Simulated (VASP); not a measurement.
Crystal: InBiO4.

```
CELL_PARAMETERS angstrom
5.18000 0.00000 0.00000
0.00000 6.18000 0.00000
-0.11539 0.00000 5.50879
ATOMIC_POSITIONS crystal
In 0.50000 0.68000 0.25000
In 0.50000 0.32000 0.75000
Bi 0.00000 0.82000 0.75000
Bi 0.00000 0.18000 0.25000
O 0.26000 0.62000 0.90000
O 0.74000 0.62000 0.60000
O 0.22000 0.89000 0.42000
O 0.78000 0.89000 0.08000
O 0.74000 0.38000 0.10000
O 0.26000 0.38000 0.40000
O 0.78000 0.11000 0.58000
O 0.22000 0.11000 0.92000
```

The cell was built by a generator and needn't be a form met in nature.

| Property | Result |
| --- | --- |
| Program | VASP 6.6.1 |
| Task | relaxation of cell and atoms |
| Functional | PBE |
| Potentials or basis | VASP PAW PBE potentials, release 64 (In_d, Bi_d, O) |
| Cutoff | 520 eV |
| k mesh | 3 × 3 × 3 |
| Occupations | gaussian, width 0.15 eV |
| Spin | no spin polarisation |

At the start: pressure -5.1 GPa; volume 14.70 Å³/atom.

Question: Where does the relaxation end?

Answer: Over 12 steps the energy falls by 81.9 meV/atom and the volume is 13.71 Å³/atom (-6.7 %); space group P2/c (No. 13, to 0.05 Å).

The path:
```
step  energy change (eV)  largest force (eV/Å)  pressure (GPa)  volume (Å³)
   1              0.0000                2.3525           -5.14       176.35
   2             -0.6013                2.2929            1.95       164.57
   3             -0.7414                0.9092           -1.42       168.02
   4             -0.8965                0.2818            2.28       163.38
   5             -0.8989                0.2583            1.69       163.91
   6             -0.9348                0.2165           -0.72       166.45
   7             -0.9348                0.2073           -0.67       166.47
   8             -0.9557                0.1446           -0.71       166.07
   9             -0.9651                0.2118           -0.47       165.55
  10             -0.9762                0.1005            0.32       164.47
  11             -0.9766                0.1080            0.41       164.25
  12             -0.9827                0.0550            0.05       164.58
```

Final structure:
```xyz
12
Lattice="4.9831 0.0000 -0.0176 0.0000 5.9803 0.0000 -0.1296 0.0000 5.5231" Properties=species:S:1:pos:R:3 pbc="T T T"
In    2.4591    4.0018    1.3720
In    2.3943    1.9786    4.1335
Bi   -0.0972    4.9536    4.1423
Bi   -0.0324    1.0267    1.3808
O     1.2220    3.6274    5.0654
O     3.5667    3.6274    3.2017
O     1.0754    5.3676    2.3634
O     3.8429    5.3676    0.3806
O     3.6315    2.3529    0.4402
O     1.2868    2.3529    2.3038
O     3.7781    0.6128    3.1422
O     1.0106    0.6128    5.1249
```

Caveat: the k mesh is coarse (spacing up to 0.40 Å⁻¹), so the values aren't converged; the relaxation stopped at a loose force limit of 0.08 eV/Å, so its end isn't a converged minimum.

Run time: the PBE cell relaxation behind this (12 atoms in its input) took 7.8 min of wall time on one MPI rank of Intel Xeon Platinum 8259CL (Skylake/Cascade Lake). The command was `mpirun -np 1 vasp_std > vasp.out`. The host was shared, so the time is rough.
